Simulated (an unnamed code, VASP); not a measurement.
# Cross-check of InS between VASP and the unnamed code

One calculation is typed for both programs; each brings its own data sets. How far apart do they land? The cell is taken from a series of runs on this material, whose earlier steps may have relaxed, scaled, displaced or heated it; both programs get it as it stands.

Program: the unnamed code. Level of theory: plane waves, with VASP 6.6.1 beside it; PBEsol. Results are calculated unless marked as measured.

### Step 1. Set-up

The cell holds 4 atoms: 2 In and 2 S. Cell: a = 3.844 Å, b = 3.931 Å, c = 33.700 Å, α = 90.0°, β = 90.0°, γ = 119.3°. Vacuum lies along c.

### Step 2. VASP: zone-centre phonons, PBEsol, pair 1

Second derivatives magnify differences that forces hide, and they need a tight electronic threshold.

Lines of VASP's logs that name or quote its potential files are left out.

File INCAR:

```
SYSTEM = InS
PREC = Accurate
ENCUT = 500
EDIFF = 1E-08
NELM = 120
ISMEAR = 0
SIGMA = 0.01
LREAL = .FALSE.
ALGO = Normal
GGA = PS
NBANDS = 25
LORBIT = 11
LWAVE = .FALSE.
LCHARG = .FALSE.
ISIF = 2
IBRION = 8
LASPH = .TRUE.
GGA_COMPAT = .FALSE.
EFERMI = MIDGAP
NELMDL = -8
KPAR = 2
```

File POSCAR:

```
InS
1.0
    3.8442011710      0.0000000000      0.0000000000
   -1.9221005855      3.4290511475      0.0000000000
    0.0000000000      0.0000000000     33.7000000000
In S
2 2
Direct
    0.3350269976      0.6700539951      0.3676666219
    0.3350269976      0.6700539951      0.2851523692
    0.6649730025      0.3299460049      0.4018969118
    0.6649730025      0.3299460049      0.2509220793
```

File KPOINTS:

```
Automatic mesh
0
Gamma
9 9 1
0 0 0
```

PAW data sets: In_d and S (PBE family, release 64).

Started as:

```sh
$ mpirun -np 2 vasp_std
```

Numbers of over 12 decimals in the logs are rounded to 6 here.

Log:

```text
[banner, memory and clock lines left out]
running    2 mpi-ranks, on    1 nodes
 distrk:  each k-point on    1 cores,    2 groups
 distr:  one band on    1 cores,    1 groups

 POSCAR found type information on POSCAR InS
 POSCAR found :  2 types and       4 ions
|                                                                             |
|               ----> ADVICE to this user running VASP <----                  |
|                                                                             |
|     You enforced a specific xc type in the INCAR file but a different       |
|     [... a line on the potential file left out ...]
|     I HOPE YOU KNOW WHAT YOU ARE DOING!                                     |
|                                                                             |

 LDA part: xc-table for (Slater+PW92), standard interpolation
 POSCAR, INCAR and KPOINTS ok, starting setup
 FFT: planning ... GRIDC
 FFT: planning ... GRID_SOFT
 FFT: planning ... GRID
 WAVECAR not read
 entering main loop
       N       E                     dE             d eps       ncg     rms          rms(c)
DAV:   1     0.304762102405E+03    0.30476E+03   -0.14771E+04  1386   0.114E+03
DAV:   2     0.211502278643E+02   -0.28361E+03   -0.27962E+03  1533   0.290E+02
DAV:   3    -0.165718668674E+02   -0.37722E+02   -0.37206E+02  1743   0.128E+02
DAV:   4    -0.174906144159E+02   -0.91875E+00   -0.91678E+00  1577   0.259E+01
DAV:   5    -0.175225639133E+02   -0.31949E-01   -0.31942E-01  1905   0.443E+00
DAV:   6    -0.175234739239E+02   -0.91001E-03   -0.91000E-03  1889   0.640E-01
DAV:   7    -0.175234922312E+02   -0.18307E-04   -0.18307E-04  1955   0.964E-02
DAV:   8    -0.175234929113E+02   -0.68005E-06   -0.67995E-06  1921   0.178E-02    0.891E+00
DAV:   9    -0.168008700962E+02    0.72262E+00   -0.16991E+00  1681   0.212E+01    0.585E+00
DAV:  10    -0.167855974787E+02    0.15273E-01   -0.72724E-01  1853   0.635E+00    0.129E+00
DAV:  11    -0.167733252617E+02    0.12272E-01   -0.96162E-02  1923   0.364E+00    0.117E+00
DAV:  12    -0.167737694002E+02   -0.44414E-03   -0.97864E-03  1447   0.523E-01    0.355E-01
DAV:  13    -0.167736285946E+02    0.14081E-03   -0.15679E-03  1936   0.428E-01    0.233E-01
DAV:  14    -0.167736602315E+02   -0.31637E-04   -0.61504E-04  1744   0.206E-01    0.481E-02
[...]
DAV:  25    -0.167738675029E+02   -0.17646E-05   -0.28030E-08  1113   0.755E-04    0.506E-04
DAV:  26    -0.167738683898E+02   -0.88688E-06   -0.92860E-09  1104   0.320E-04    0.131E-04
DAV:  27    -0.167738689599E+02   -0.57011E-06   -0.63164E-09  1092   0.272E-04    0.647E-05
DAV:  28    -0.167738693603E+02   -0.40039E-06   -0.54915E-09  1090   0.352E-04    0.869E-05
DAV:  29    -0.167738694249E+02   -0.64527E-07   -0.15054E-10  1156   0.119E-04    0.870E-05
DAV:  30    -0.167738694919E+02   -0.67075E-07   -0.21821E-10  1000   0.133E-04    0.557E-05
DAV:  31    -0.167738695105E+02   -0.18553E-07    0.19017E-10   995   0.769E-05    0.390E-05
DAV:  32    -0.167738695129E+02   -0.23656E-08    0.32036E-10   885   0.429E-05
   1 F= -.16773870E+02 E0= -.16773870E+02  d E =0.000000E+00
 Linear response reoptimize wavefunctions to high precision
DAV:   1    -0.167738695164E+02   -0.35579E-08    0.33777E-10   924   0.337E-05
DAV:   2    -0.167738695164E+02    0.58208E-10    0.35156E-10   803   0.187E-05
 Linear response DOF=           6
 Linear response progress:
  Degree of freedom:   1/  6
       N       E                     dE             d eps       ncg     rms          rms(c)
RMM:   1    -0.230558618655E+00   -0.23056E+00   -0.76955E-02  2936   0.449E+00
RMM:   2    -0.232559884560E+00   -0.20013E-02   -0.18786E-02  3294   0.107E+00    0.115E-01
RMM:   3    -0.232654298904E+00   -0.94414E-04   -0.25057E-03  3745   0.347E-01    0.508E-02
RMM:   4    -0.232536652359E+00    0.11765E-03   -0.23052E-04  3779   0.119E-01    0.341E-02
RMM:   5    -0.232509149252E+00    0.27503E-04   -0.38517E-05  3820   0.453E-02    0.519E-03
[...]
RMM:  11    -0.232506416854E+00   -0.83452E-07    0.14452E-07  4110   0.440E-04    0.138E-04
RMM:  12    -0.232506193552E+00    0.22330E-06   -0.22600E-08  4086   0.243E-04    0.383E-05
RMM:  13    -0.232506235815E+00   -0.42263E-07    0.19000E-08  4230   0.142E-04    0.542E-05
RMM:  14    -0.232506238149E+00   -0.23337E-08    0.11212E-08  4325   0.816E-05    0.643E-05
 first order change of Fermi-energy  -0.20410E-03
 force on displaced ion       1 direction 1 :  -5.524   0.027  -0.002
 Linear response progress:
  Degree of freedom:   2/  6
       N       E                     dE             d eps       ncg     rms          rms(c)
RMM:   1    -0.230840047745E+00   -0.23084E+00   -0.79593E-02  1790   0.446E+00
RMM:   2    -0.233016293910E+00   -0.21762E-02   -0.18685E-02  2013   0.105E+00    0.115E-01
RMM:   3    -0.233100609017E+00   -0.84315E-04   -0.24166E-03  2279   0.341E-01    0.528E-02
RMM:   4    -0.232979982785E+00    0.12063E-03   -0.23495E-04  2307   0.121E-01    0.345E-02
RMM:   5    -0.232955947408E+00    0.24035E-04   -0.51374E-05  2335   0.457E-02    0.457E-03
RMM:   6    -0.232951788379E+00    0.41590E-05   -0.10639E-05  2448   0.193E-02    0.216E-03
RMM:   7    -0.232954957346E+00   -0.31690E-05   -0.52824E-06  2442   0.676E-03    0.160E-03
RMM:   8    -0.232956770000E+00   -0.18127E-05   -0.39587E-06  2398   0.311E-03    0.481E-04
[...]
RMM:  12    -0.254280185651E+00   -0.42014E-06   -0.35023E-07  2153   0.134E-03    0.612E-04
RMM:  13    -0.254280527722E+00   -0.34207E-06   -0.93727E-07  2381   0.544E-04    0.119E-03
RMM:  14    -0.254280464459E+00    0.63263E-07    0.10950E-07  2456   0.227E-04    0.936E-04
RMM:  15    -0.254279809726E+00    0.65473E-06   -0.60180E-08  2126   0.245E-04    0.643E-05
RMM:  16    -0.254279426908E+00    0.38282E-06   -0.49729E-08  2420   0.216E-04    0.414E-04
RMM:  17    -0.254279761749E+00   -0.33484E-06    0.95449E-08  2339   0.148E-04    0.150E-04
RMM:  18    -0.254279939880E+00   -0.17813E-06    0.29355E-08  2464   0.146E-04    0.105E-04
RMM:  19    -0.254279854911E+00    0.84969E-07    0.35949E-09  2356   0.543E-05    0.561E-05
RMM:  20    -0.254279770574E+00    0.84337E-07   -0.64316E-09  2395   0.457E-05    0.146E-05
RMM:  21    -0.254279767137E+00    0.34371E-08    0.34831E-08  2421   0.255E-05    0.709E-06
 first order change of Fermi-energy   0.56694E+00
 force on displaced ion       1 direction 3 :   0.000   0.177 -11.579
 Linear response progress:
  Degree of freedom:   4/  6
       N       E                     dE             d eps       ncg     rms          rms(c)
RMM:   1    -0.106703525013E+00   -0.10670E+00    0.54624E-03  4299   0.188E+00
RMM:   2    -0.101652736903E+00    0.50508E-02   -0.43914E-03  3325   0.652E-01    0.171E-01
RMM:   3    -0.102404966477E+00   -0.75223E-03   -0.14078E-03  3750   0.242E-01    0.592E-02
RMM:   4    -0.102658308047E+00   -0.25334E-03   -0.22198E-04  3697   0.928E-02    0.220E-02
RMM:   5    -0.102752696296E+00   -0.94388E-04   -0.23000E-05  3917   0.311E-02    0.964E-03
RMM:   6    -0.102746691592E+00    0.60047E-05   -0.22692E-06  3938   0.921E-03    0.426E-03
RMM:   7    -0.102749648050E+00   -0.29565E-05   -0.95809E-07  3837   0.343E-03    0.112E-03
RMM:   8    -0.102754581643E+00   -0.49336E-05    0.14549E-07  4073   0.134E-03    0.493E-04
RMM:   9    -0.102754908423E+00   -0.32678E-06    0.13550E-06  4322   0.452E-04    0.353E-04
RMM:  10    -0.102754113163E+00    0.79526E-06   -0.28649E-08  3918   0.213E-04    0.130E-04
RMM:  11    -0.102754156632E+00   -0.43469E-07   -0.89527E-07  4180   0.863E-05    0.324E-05
RMM:  12    -0.102754107672E+00    0.48960E-07   -0.53846E-08  4180   0.331E-05    0.552E-05
RMM:  13    -0.102754180063E+00   -0.72392E-07   -0.41415E-08  3791   0.222E-05    0.154E-05
RMM:  14    -0.102754190483E+00   -0.10420E-07   -0.46488E-09  3974   0.128E-05    0.104E-05
RMM:  15    -0.102754190049E+00    0.43422E-09   -0.31388E-08  3031   0.871E-06    0.670E-06
 first order change of Fermi-energy  -0.51555E-04
 force on displaced ion       3 direction 1 :  -5.669  -0.008   0.001
 Linear response progress:
  Degree of freedom:   5/  6
       N       E                     dE             d eps       ncg     rms          rms(c)
RMM:   1    -0.107492227370E+00   -0.10749E+00    0.59691E-03  2590   0.189E+00
RMM:   2    -0.102196443920E+00    0.52958E-02   -0.52055E-03  2038   0.664E-01    0.175E-01
RMM:   3    -0.102963143485E+00   -0.76670E-03   -0.13999E-03  2281   0.247E-01    0.612E-02
RMM:   4    -0.103219521916E+00   -0.25638E-03   -0.23166E-04  2261   0.947E-02    0.218E-02
RMM:   5    -0.103311472025E+00   -0.91950E-04   -0.28984E-05  2391   0.327E-02    0.100E-02
RMM:   6    -0.103300243857E+00    0.11228E-04   -0.32215E-06  2388   0.943E-03    0.433E-03
RMM:   7    -0.103304720902E+00   -0.44770E-05   -0.38466E-07  2334   0.353E-03    0.134E-03
RMM:   8    -0.103309460221E+00   -0.47393E-05   -0.32059E-08  2430   0.144E-03    0.499E-04
RMM:   9    -0.103309680611E+00   -0.22039E-06    0.65457E-07  2553   0.446E-04    0.326E-04
RMM:  10    -0.103308846864E+00    0.83375E-06   -0.55476E-08  2399   0.222E-04    0.988E-05
RMM:  11    -0.103308853369E+00   -0.65044E-08   -0.86898E-07  2610   0.864E-05    0.384E-05
RMM:  12    -0.103308805405E+00    0.47963E-07   -0.10330E-07  2492   0.350E-05    0.203E-05
RMM:  13    -0.103308823221E+00   -0.17815E-07   -0.35125E-08  2401   0.192E-05    0.163E-05
RMM:  14    -0.103308799674E+00    0.23547E-07    0.20878E-08  2199   0.119E-05    0.686E-06
RMM:  15    -0.103308800770E+00   -0.10959E-08   -0.10031E-08  2099   0.873E-06    0.298E-06
 first order change of Fermi-energy  -0.30240E-01
 force on displaced ion       3 direction 2 :  -0.000  -5.613   0.175
 Linear response progress:
  Degree of freedom:   6/  6
       N       E                     dE             d eps       ncg     rms          rms(c)
RMM:   1    -0.138059663126E+00   -0.13806E+00    0.25617E-02  2482   0.187E+00
RMM:   2    -0.134974026988E+00    0.30856E-02   -0.41570E-03  2022   0.612E-01    0.193E-01
RMM:   3    -0.135082429109E+00   -0.10840E-03   -0.13527E-03  2337   0.259E-01    0.637E-02
RMM:   4    -0.135117131270E+00   -0.34702E-04   -0.17939E-04  2340   0.781E-02    0.347E-02
RMM:   5    -0.135120322023E+00   -0.31908E-05   -0.81009E-05  2403   0.444E-02    0.127E-02
RMM:   6    -0.135089188894E+00    0.31133E-04   -0.87256E-06  2393   0.154E-02    0.747E-03
RMM:   7    -0.135079600003E+00    0.95889E-05   -0.10171E-06  2366   0.460E-03    0.461E-03
RMM:   8    -0.135083749153E+00   -0.41491E-05   -0.65923E-07  2194   0.206E-03    0.228E-03
RMM:   9    -0.135083648342E+00    0.10081E-06    0.36243E-07  2426   0.199E-03    0.893E-04
RMM:  10    -0.135082938505E+00    0.70984E-06    0.96372E-07  2460   0.727E-04    0.834E-04
RMM:  11    -0.135082704390E+00    0.23412E-06   -0.42804E-07  2314   0.268E-04    0.815E-04
RMM:  12    -0.135082449013E+00    0.25538E-06    0.33034E-08  2118   0.211E-04    0.317E-04
RMM:  13    -0.135082527413E+00   -0.78399E-07   -0.21478E-07  2215   0.241E-04    0.343E-04
RMM:  14    -0.135082432019E+00    0.95394E-07    0.11324E-07  2430   0.159E-04    0.207E-04
RMM:  15    -0.135082530041E+00   -0.98022E-07   -0.19172E-09  2444   0.150E-04    0.111E-04
RMM:  16    -0.135082671990E+00   -0.14195E-06    0.18815E-07  2406   0.728E-05    0.191E-04
RMM:  17    -0.135082692257E+00   -0.20267E-07    0.18159E-07  2416   0.419E-05    0.963E-05
RMM:  18    -0.135082728506E+00   -0.36249E-07    0.28038E-08  2316   0.375E-05    0.880E-06
RMM:  19    -0.135082759829E+00   -0.31323E-07    0.11920E-08  2409   0.268E-05    0.144E-05
RMM:  20    -0.135082773220E+00   -0.13391E-07    0.13132E-08  2373   0.197E-05    0.152E-05
RMM:  21    -0.135082780524E+00   -0.73043E-08   -0.68814E-09  2211   0.141E-05    0.929E-06
 first order change of Fermi-energy  -0.68004E+00
 force on displaced ion       3 direction 3 :  -0.000   0.166  -6.795
 Linear response finished
```

(Part 1 of 3 ends here.)

[Lines on the potential files, build, host, timing and source positions are cut from VASP's logs without a mark.]

[Logs are printed without paths, hosts, clocks, repeated set-up lines and the standing remarks that a program may print on its own settings, such as how far it seeks lower states.]

[Hosts, paths, dates, database ids (printed as entryN), source tags and the programs' standing remarks are cut or masked in the printed files.]

[VASP runs that did not converge can be left out without a line of their own.]
